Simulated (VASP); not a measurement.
The cell holds one PbTe (rock salt) (110) slab, with vacuum along c, ions free to move until forces fall under 0.03 eV/Å, no reconstruction beyond this cell, dipole correction on. Ionisation potential and electron affinity count from the cell's own band edges as found on the k-mesh, surface states included.

Here is the system:

```yaml
crystal:
  lattice:
    - [4.55488, 0.00000, 0.00000]
    - [0.00000, 6.44157, 0.00000]
    - [0.00000, 0.00000, 24.06695]
  atoms:
    - { symbol: Te, position: [0.50000, 0.00000, 0.45258] }
    - { symbol: Te, position: [0.00000, 0.50000, 0.35299] }
    - { symbol: Te, position: [0.50000, 0.00000, 0.64701] }
    - { symbol: Te, position: [0.00000, 0.50000, 0.54742] }
    - { symbol: Pb, position: [0.00000, 0.00000, 0.36820] }
    - { symbol: Pb, position: [0.50000, 0.50000, 0.43799] }
    - { symbol: Pb, position: [0.00000, 0.00000, 0.56201] }
    - { symbol: Pb, position: [0.50000, 0.50000, 0.63180] }
```

Calculation: PBEsol GGA without spin–orbit coupling (which would lower the Pb 6p conduction edge markedly), VASP's PBE PAW potentials (set 64) (plane waves; VASP). Numerical set-up: 400 eV cut-off, 5×3×1 Γ-centred mesh, Gaussian smearing of 0.050 eV, potentials Te Pb_d.

Slab and bulk use different k-meshes, so the surface energy is good to a few per cent at best.

Q: Predict its surface energy, ionisation potential, electron affinity.

A: 
The surface energy comes out as 0.30 J/m^2, the ionisation potential comes out as 4.83 eV and the electron affinity is 3.87 eV.

The cell is a slab of only four atomic layers with vacuum, built from PbTe (rock salt): (110) face. Its band edges, and so the last two values, are those of this thin film and not of a thick crystal. They are also read only at the mesh points, which miss the zone-boundary points onto which bulk PbTe's band edges at L project. The film's true ionisation potential can thus be lower, and its electron affinity higher, than given here.
